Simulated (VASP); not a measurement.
# CaSiS3 (R3m) in VASP: a series of runs

CaSiS3 is run at these levels: LDA; tasks: single point, relaxation of cell and atoms.

Everything below comes from runs of VASP 6.6.1. Logs are shortened: lines on timing, memory, paths and dates and some standing lists are left out, and cuts for length are marked.

### Step 1. The cell of the first run

The structure is trigonal, space group R3m (No. 160). Conventional cell: a = 7.242 Å, b = 7.242 Å, c = 11.432 Å, α = 90.00°, β = 90.00°, γ = 120.00°. Within 3.5 Å of Ca (site symmetry 3m) lie 6 S at 2.67 to 3.04 Å and 1 Si at 2.85 Å. Si (site symmetry 3m) has 3 S at 2.03 Å within 2.7 Å. S (site symmetry m) has 1 Si at 2.03 Å and 1 Ca at 2.67 Å within 2.7 Å.

### Step 2. Single point, LDA

INCAR reads:

```
SYSTEM = CaSiS3
PREC = Accurate
ENCUT = 520
EDIFF = 1E-6
ISMEAR = 1
SIGMA = 0.15
LREAL = .False.
LASPH = .True.
NELM = 100
ALGO = Normal
ISIF = 2
LWAVE = .False.
LCHARG = .False.
GGA = CA
NBANDS = 24
```

KPOINTS reads:

```
Automatic mesh
0
Gamma
  6 6 6
  0 0 0
```

POSCAR reads:

```
CaSiS3
1.0
    5.6141332895     -0.4932114493     -0.4932114493
   -0.4932114493      5.6141332895      0.4932114493
   -0.4932114493      0.4932114493      5.6141332895
Ca Si S
1 1 3
Direct
    0.4733336316      0.5266663684      0.5266663684
    0.2238176223     -0.2238176223     -0.2238176223
   -0.0423544709      0.5732668584      0.5732668584
    0.4267331416      0.0423544709      0.5732668584
    0.4267331416      0.5732668584      0.0423544709
```

Potentials or basis: VASP PAW LDA potentials, release 64 (Ca_sv, Si, S).

Run with:

```console
cat potpaw_LDA.64/Ca_sv/POTCAR potpaw_LDA.64/Si/POTCAR potpaw_LDA.64/S/POTCAR > POTCAR
mpirun -np 1 vasp_std > vasp.out
```

OUTCAR:

```text
SYSTEM = CaSiS3
   PREC = Accurate
   ENCUT = 520
   EDIFF = 1E-6
   ISMEAR = 1
   LREAL = .False.
   LASPH = .True.
   NELM = 100
   ISIF = 2
   GGA = CA

 ion  position               nearest neighbor table
   1  0.473  0.527  0.527-   5 2.67   4 2.67   3 2.67   2 2.85
   2  0.224  0.776  0.776-   3 2.03   4 2.03   5 2.03   1 2.85
   3  0.958  0.573  0.573-   2 2.03   1 2.67
   4  0.427  0.042  0.573-   2 2.03   1 2.67
   5  0.427  0.573  0.042-   2 2.03   1 2.67

  LATTYP: Found a trigonal (rhomboedric) cell.
 ALAT       =     5.6572968509
 COS(alpha) =     0.1806332068

  Lattice vectors:

 A1 = (  -0.4932114493,   5.6141332895,   0.4932114493)
 A2 = (  -5.6141332895,   0.4932114493,   0.4932114493)
 A3 = (  -0.4932114493,   0.4932114493,   5.6141332895)

Analysis of symmetry for initial positions (statically):
=====================================================================
 Subroutine PRICEL returns:
 Original cell was already a primitive cell.

 Routine SETGRP: Setting up the symmetry group for a
 trigonal (rhombohedral) supercell.

 Subroutine GETGRP returns: Found  6 space group operations
 (whereof  6 operations were pure point group operations)
 out of a pool of 12 trial point group operations.

The static configuration has the point symmetry C_3v.

Analysis of symmetry for dynamics (positions and initial velocities):
=====================================================================
 Subroutine PRICEL returns:
 Original cell was already a primitive cell.

 Routine SETGRP: Setting up the symmetry group for a
 trigonal (rhombohedral) supercell.

 Subroutine GETGRP returns: Found  6 space group operations
 (whereof  6 operations were pure point group operations)
 out of a pool of 12 trial point group operations.

The dynamic configuration has the point symmetry C_3v.

 Subroutine INISYM returns: Found  6 space group operations
 (whereof  6 operations are pure point group operations),
 and found     1 'primitive' translations

----------------------------------------------------------------------------------------

                                     Primitive cell

  volume of cell :     173.0919

  direct lattice vectors                    reciprocal lattice vectors
     5.614133289 -0.493211449 -0.493211449     0.180685689  0.014591652  0.014591652
    -0.493211449  5.614133289  0.493211449     0.014591652  0.180685689 -0.014591652
    -0.493211449  0.493211449  5.614133289     0.014591652 -0.014591652  0.180685689

  length of vectors
     5.657296851  5.657296851  5.657296851     0.181860251  0.181860251  0.181860251

  position of ions in fractional coordinates (direct lattice)
     0.473333632  0.526666368  0.526666368
     0.223817622  0.776182378  0.776182378
     0.957645529  0.573266858  0.573266858
     0.426733142  0.042354471  0.573266858
     0.426733142  0.573266858  0.042354471

  ion indices of the primitive-cell ions
   primitive index   ion index
                 1           1
                 2           2
                 3           3
                 4           4
                 5           5

----------------------------------------------------------------------------------------

 KPOINTS: Automatic mesh

Automatic generation of k-mesh.
 Grid dimensions read from file:
 generate k-points for:    6    6    6

 Generating k-lattice:

  Cartesian coordinates                     Fractional coordinates (reciprocal lattice)
     0.030114281  0.002431942  0.002431942     0.166666667 -0.000000000 -0.000000000
     0.002431942  0.030114281 -0.002431942    -0.000000000  0.166666667  0.000000000
     0.002431942 -0.002431942  0.030114281    -0.000000000  0.000000000  0.166666667

  Length of vectors
     0.030310042  0.030310042  0.030310042

  Shift w.r.t. Gamma in fractional coordinates (k-lattice)
     0.000000000  0.000000000  0.000000000

 Subroutine IBZKPT returns following result:
 ===========================================

 Found     32 irreducible k-points:

 Following reciprocal coordinates:
            Coordinates               Weight
  0.000000  0.000000  0.000000      1.000000
  0.166667  0.000000  0.000000      6.000000
  0.333333  0.000000  0.000000      6.000000
  0.500000  0.000000  0.000000      3.000000
  0.166667  0.166667  0.000000      6.000000
  0.333333  0.166667  0.000000     12.000000
[... 16 lines left out ...]
  0.166667  0.500000  0.166667      6.000000
  0.333333  0.500000  0.166667     12.000000
 [... further k-points ...]
   k-points           NKPTS =     32   k-points in BZ     NKDIM =     32   number of bands    NBANDS=     24
   number of dos      NEDOS =    301   number of ions     NIONS =      5
   total plane-waves  NPLWV =  74088
   dimension x,y,z NGX =    42 NGY =   42 NGZ =   42
   dimension x,y,z NGXF=    84 NGYF=   84 NGZF=   84
   ions per type =               1   1   3
   NGX,Y,Z   is equivalent  to a cutoff of  12.34, 12.34, 12.34 a.u.
   NGXF,Y,Z  is equivalent  to a cutoff of  24.68, 24.68, 24.68 a.u.
 SYSTEM =  CaSiS3
   PREC   = accura    normal or accurate (medium, high low for compatibility)
   ISTART =      0    job   : 0-new  1-cont  2-samecut
   ICHARG =      2    charge: 1-file 2-atom 10-const
   ISPIN  =      1    spin polarized calculation?
   LNONCOLLINEAR =      F non collinear calculations
   LSORBIT =      F    spin-orbit coupling
   LASPH  =      T    aspherical Exc in radial PAW
   ENCUT  =  520.0 eV  38.22 Ry    6.18 a.u.  10.52 10.52 10.52*2*pi/ulx,y,z
   NELM   =    100;   NELMIN=  2; NELMDL= -5     # of ELM steps
   EDIFF  = 0.1E-05   stopping-criterion for ELM
   LREAL  =      F    real-space projection
   EDIFFG = 0.1E-04   stopping-criterion for IOM
   NSW    =      0    number of steps for IOM
   IBRION =     -1    ionic relax: 0-MD 1-quasi-New 2-CG
   NFREE  =      0    steps in history (QN), initial steepest desc. (CG)
   ISIF   =      2    stress and relaxation
   ISYM   =      2    0-nonsym 1-usesym 2-fastsym
   POTIM  = 0.5000    time-step for ionic-motion
   TEBEG  =    0.0;   TEEND  =   0.0 temperature during run
   PSTRESS=    0.0 pullay stress
   NELECT =      32.0000    total number of electrons
   NUPDOWN=      -1.0000    fix difference up-down
   EMIN   =  10.00;   EMAX   =-10.00  energy-range for DOS
   EFERMI =   0.00;   METHOD = LEGACY
   ISMEAR =     1;   SIGMA  =   0.15  broadening in eV -4-tet -1-fermi 0-gaus
   EFERMI_NEDOS =   21; number of points for ismear=-14 and -15
   IALGO  =     38    algorithm
   IMIX   =      4    mixing-type and parameters
     AMIX     =   0.40;   BMIX     =  1.00
     AMIX_MAG =   1.60;   BMIX_MAG =  1.00
  volume/ion in A,a.u.               =      34.62       233.62
  Fermi-wavevector in a.u.,A,eV,Ry     =   0.932608  1.762374 11.833776  0.869758
  Thomas-Fermi vector in A             =   2.059224
   LORBIT       =      0    0 simple, 1 ext, 2 COOP (PROOUT), +10 PAW based schemes
   GGA     = CA    functional components
   LHFCALC =     F    Hartree Fock is set to
   AEXX    =    0.0000 exact exchange contribution
   IVDW    =     0    specifies the selected vdW correction
   LEPSILON=     F    determine dielectric tensor
   LRPA    =     F    only Hartree local field effects (RPA)
 non-spin polarized calculation
 Methfessel and Paxton  Order N= 1 SIGMA  =   0.15
  energy-cutoff  :      520.00
  volume of cell :      173.09
 maximum number of plane-waves:      4694
   NGX = 21   NGY = 21   NGZ = 21

 number of electron      31.9999999 magnetization

 Free energy of the ion-electron system (eV)
  ---------------------------------------------------
  ext. energy  EPLUGINS =         0.00000000
  ---------------------------------------------------
  free energy    TOTEN  =       -26.11355454 eV

  energy without entropy =      -26.11522319  energy(sigma->0) =      -26.11411075

 E-fermi :   0.1842     XC(G=0):  -7.2734

 val. band max:        0.1715023110   @ k =   0.5000   0.5000   0.5000
 cond. band min:       0.9976597433   @ k =   0.5000   0.5000   0.5000
 fundamental gap:      0.8261574324
 Fermi energy:         0.1842327000

 k-point     1 :       0.0000    0.0000    0.0000
  band No.  band energies     occupation
      1     -39.6865      2.00000
      2     -21.1276      2.00000
      3     -21.0025      2.00000
      4     -21.0025      2.00000
      5     -13.3739      2.00000
      6     -11.7185      2.00000
[... 16 lines left out ...]
     23       4.8520      0.00000
     24       5.0388      0.00000

 k-point     2 :       0.1667    0.0000    0.0000
  band No.  band energies     occupation
      1     -39.6865      2.00000
      2     -21.1290      2.00000
      3     -21.0039      2.00000
      4     -21.0024      2.00000
      5     -13.3476      2.00000
      6     -11.7375      2.00000
[... 16 lines left out ...]
     23       4.9241      0.00000
     24       5.2878      0.00000

 k-point     3 :       0.3333    0.0000    0.0000
  band No.  band energies     occupation
      1     -39.6865      2.00000
      2     -21.1319      2.00000
      3     -21.0066      2.00000
      4     -21.0023      2.00000
      5     -13.2929      2.00000
      6     -11.7776      2.00000
[... 16 lines left out ...]
     23       4.9628      0.00000
     24       5.6016      0.00000

 k-point     4 :       0.5000    0.0000    0.0000
  band No.  band energies     occupation
      1     -39.6864      2.00000
      2     -21.1333      2.00000
      3     -21.0079      2.00000
      4     -21.0023      2.00000
      5     -13.2643      2.00000
      6     -11.7988      2.00000
[... 16 lines left out ...]
     23       5.0257      0.00000
     24       5.3013      0.00000

 k-point     5 :       0.1667    0.1667    0.0000
  band No.  band energies     occupation
      1     -39.6865      2.00000
      2     -21.1303      2.00000
      3     -21.0046      2.00000
      4     -21.0031      2.00000
      5     -13.3154      2.00000
      6     -11.7704      2.00000
[... 16 lines left out ...]
     23       5.1147      0.00000
     24       5.4933      0.00000

 k-point     6 :       0.3333    0.1667    0.0000
  band No.  band energies     occupation
      1     -39.6864      2.00000
      2     -21.1332      2.00000
      3     -21.0071      2.00000
      4     -21.0033      2.00000
      5     -13.2644      2.00000
      6     -11.8012      2.00000
[... 16 lines left out ...]
     23       5.2708      0.00000
     24       5.6120      0.00000
[... 379 lines left out ...]
 k-point    21 :       0.5000    0.3333    0.1667
  band No.  band energies     occupation
      1     -39.6864      2.00000
      2     -21.1388      2.00000
      3     -21.0098      2.00000
      4     -21.0059      2.00000
      5     -13.2109      2.00000
      6     -11.7597      2.00000
[... 16 lines left out ...]
     23       5.6416      0.00000
     24       5.9660      0.00000

 k-point    22 :      -0.3333    0.3333    0.1667
  band No.  band energies     occupation
      1     -39.6864      2.00000
      2     -21.1374      2.00000
      3     -21.0086      2.00000
      4     -21.0057      2.00000
      5     -13.2456      2.00000
      6     -11.7263      2.00000
[... 16 lines left out ...]
     23       5.5465      0.00000
     24       5.9267      0.00000

 k-point    23 :       0.1667    0.5000    0.1667
  band No.  band energies     occupation
      1     -39.6864      2.00000
      2     -21.1360      2.00000
      3     -21.0086      2.00000
      4     -21.0045      2.00000
      5     -13.2229      2.00000
      6     -11.8124      2.00000
[... 16 lines left out ...]
     23       5.4842      0.00000
     24       5.7477      0.00000

 k-point    24 :       0.3333    0.5000    0.1667
  band No.  band energies     occupation
      1     -39.6864      2.00000
      2     -21.1387      2.00000
      3     -21.0098      2.00000
      4     -21.0060      2.00000
      5     -13.1928      2.00000
      6     -11.7996      2.00000
[... 16 lines left out ...]
     23       5.7197      0.00000
     24       6.3013      0.00000

 [... further k-points ...]
[... 5 lines left out ...]
  --------------------------------------------------------------------------------------
  -------------------------------------------------------------------------------------
  Total       -0.0184501     -0.0184501     -0.0184501     -0.0331519      0.0331519     -0.0331519
  in kB       -0.1707785     -0.1707785     -0.1707785     -0.3068616      0.3068616     -0.3068616
  external PRESSURE =      -0.1707785 kB  Pullay stress =       0.0000000 kB

 VOLUME and BASIS-vectors are now :
 -----------------------------------------------------------------------------
  energy-cutoff  :      520.00
  volume of cell :      173.09
      direct lattice vectors                 reciprocal lattice vectors
     5.614133289 -0.493211449 -0.493211449     0.180685689  0.014591652  0.014591652
    -0.493211449  5.614133289  0.493211449     0.014591652  0.180685689 -0.014591652
    -0.493211449  0.493211449  5.614133289     0.014591652 -0.014591652  0.180685689

 POSITION                                       TOTAL-FORCE (eV/Angst)
 -----------------------------------------------------------------------------------
      2.13784      2.98308      2.98308        -0.008353      0.008353      0.008353
      0.49090      4.63002      4.63002         0.025163     -0.025163     -0.025163
      4.81087      3.02882      3.02882         0.027384      0.022097      0.022097
      2.09211      0.31006      3.02882        -0.022097     -0.027384      0.022097
      2.09211      3.02882      0.31006        -0.022097      0.022097     -0.027384
 -----------------------------------------------------------------------------------
    total drift:                                0.000358     -0.000358     -0.000358

  FREE ENERGIE OF THE ION-ELECTRON SYSTEM (eV)
  ---------------------------------------------------
  free  energy   TOTEN  =       -26.1135545362 eV

  energy  without entropy=      -26.1152231855  energy(sigma->0) =      -26.11411075
```

It took 1.7 min on 1 thread of Intel Xeon Platinum 8559C (Emerald Rapids), shared host; peak memory 0.29 GiB.

What came out:

```
Free energy            : -26.1136 eV
Pressure               : 0.0 GPa
Largest force          : 0.044 eV/Å
Band gap on the k mesh : 0.83 eV, direct
```

Forces in eV/Å, atoms in the order of the input:
```
Ca  -0.008  0.008  0.008
Si   0.025 -0.025 -0.025
S    0.027  0.022  0.022
S   -0.022 -0.027  0.022
S   -0.022  0.022 -0.027
```

Levels at points of the mesh, in eV from the valence-band top:
| k point | band 14 | band 15 | band 16 | band 17 | band 18 | band 19 |
| --- | --- | --- | --- | --- | --- | --- |
| (0.00, 0.00, 0.00) | -1.13 | -1.13 | -0.22 | 1.06 | 2.46 | 3.48 |
| (0.50, 0.00, 0.00) | -1.64 | -1.39 | -0.61 | 1.38 | 2.94 | 3.64 |
| (0.50, 0.50, 0.00) | -1.85 | -1.49 | -0.53 | 1.29 | 3.52 | 3.95 |
| (0.50, 0.50, 0.50) | -1.40 | -1.40 | 0.00 | 0.83 | 3.50 | 4.27 |

A k mesh can miss the band edges. Expect the measured gap to be larger: semilocal functionals such as LDA lack the derivative discontinuity.

### Step 3. Relaxation of cell and atoms, LDA

This run uses another cell than the first one, of 24.83 Å³/atom, 0.717 times its volume.

INCAR reads:

```
PREC = Accurate
ENCUT = 600
EDIFF = 1E-7
ISMEAR = 1
SIGMA = 0.15
LREAL = False
LASPH = True
NELM = 100
ALGO = Normal
ISIF = 3
LWAVE = False
LCHARG = False
GGA = CA
IBRION = 2
NSW = 100
EDIFFG = -0.002
```

KPOINTS reads:

```
Automatic mesh
0
Gamma
  6 6 6
```

POSCAR reads:

```
CaSiS3
1.0
    4.9888460449      0.0000000000      0.0000000000
    0.0000000000      4.9888460449      0.0000000000
    0.0000000000      0.0000000000      4.9888460449
Ca Si S
1 1 3
Direct
    0.5013841232      0.4986158768      0.4986158768
    0.0694369316     -0.0694369316     -0.0694369316
   -0.0001187237      0.5312196324      0.5312196324
    0.4687803676      0.0001187237      0.5312196324
    0.4687803676      0.5312196324      0.0001187237
```

Potentials or basis: VASP PAW LDA potentials, release 64 (Ca_sv, Si, S).

Run with:

```console
cat potpaw_LDA.64/Ca_sv/POTCAR potpaw_LDA.64/Si/POTCAR potpaw_LDA.64/S/POTCAR > POTCAR
mpirun -np 1 vasp_std > vasp.out
```

Wall time 26 min (1 thread of Intel Xeon Platinum 8559C (Emerald Rapids), shared host); peak memory 0.27 GiB.

It converged, with:

```yaml
Free_energy: -26.1049 eV
Relaxed_volume: 34.71 Å³/atom
Relaxed_cell: a = 5.663 Å, b = 5.663 Å, c = 5.663 Å, α = 79.57°, β = 100.43°, γ = 100.43°
Space_group_after_relaxing_to_0.05_Å: R3m (No. 160)
Energy_gained_by_relaxing: 929.1 meV/atom
Ionic_steps: 45
Pressure_after_relaxing: 0.0 GPa
Band_gap_on_the_k_mesh: 0.85 eV, direct
```

The path:
| step | energy change (eV) | largest force (eV/Å) | pressure (GPa) | volume (Å³) |
| --- | --- | --- | --- | --- |
| 1 | 0.0000 | 2.7833 | 0.53 | 124.17 |
| 3 | -2.9002 | 2.5015 | 1.59 | 129.77 |
| 5 | -3.2972 | 1.7706 | 3.73 | 131.38 |
| 7 | -3.4118 | 1.9567 | 5.87 | 132.21 |
| 9 | -4.1112 | 0.8386 | 1.16 | 152.12 |
| 11 | -4.1789 | 0.4451 | 0.06 | 154.47 |
| 13 | -4.2604 | 0.8424 | 0.09 | 152.44 |
| 15 | -4.3046 | 0.6575 | 0.65 | 152.08 |
| 17 | -4.3769 | 0.5662 | 0.52 | 155.44 |
| 19 | -4.4502 | 0.7563 | 1.50 | 162.24 |
| 21 | -4.5165 | 0.3393 | -0.66 | 175.77 |
| 23 | -4.5464 | 0.4115 | -0.24 | 178.95 |
| 25 | -4.5895 | 0.4101 | -0.94 | 179.54 |
| 27 | -4.6253 | 0.3187 | 0.38 | 173.06 |
| 29 | -4.6390 | 0.1088 | 0.09 | 171.40 |
| 31 | -4.6422 | 0.0599 | 0.10 | 172.16 |
| 33 | -4.6431 | 0.1182 | 0.12 | 172.83 |
| 35 | -4.6449 | 0.0448 | -0.17 | 174.34 |
| 37 | -4.6453 | 0.0220 | -0.05 | 174.22 |
| 39 | -4.6455 | 0.0127 | 0.00 | 173.75 |
| 41 | -4.6455 | 0.0086 | -0.02 | 173.69 |
| 43 | -4.6455 | 0.0074 | 0.00 | 173.59 |
| 45 | -4.6455 | 0.0016 | 0.00 | 173.57 |

Final structure:
```xyz
5
Lattice="5.6195 -0.4948 -0.4948 -0.4948 5.6195 0.4948 -0.4948 0.4948 5.6195" Properties=species:S:1:pos:R:3 pbc="T T T"
Ca    2.1392    2.9855    2.9855
Si    0.4921    4.6326    4.6326
S     4.8148    3.0331    3.0331
S     2.0916    0.3098    3.0331
S     2.0916    3.0331    0.3098
```

Levels at points of the mesh, in eV from the valence-band top:
| k point | band 13 | band 14 | band 15 | band 16 | band 17 | band 18 | band 19 | band 20 |
| --- | --- | --- | --- | --- | --- | --- | --- | --- |
| (0.00, 0.00, 0.00) | -2.16 | -1.14 | -1.14 | -0.22 | 1.08 | 2.46 | 3.48 | 3.48 |
| (0.50, 0.00, 0.00) | -2.10 | -1.64 | -1.39 | -0.61 | 1.40 | 2.94 | 3.64 | 4.08 |
| (0.50, 0.50, 0.00) | -1.85 | -1.84 | -1.49 | -0.53 | 1.31 | 3.51 | 3.95 | 4.19 |
| (0.50, 0.50, 0.50) | -1.97 | -1.40 | -1.40 | 0.00 | 0.85 | 3.49 | 4.26 | 4.26 |

Caveat: the volume moved by over 15 % at a fixed basis, so the end points are rough. A k mesh can miss the band edges.
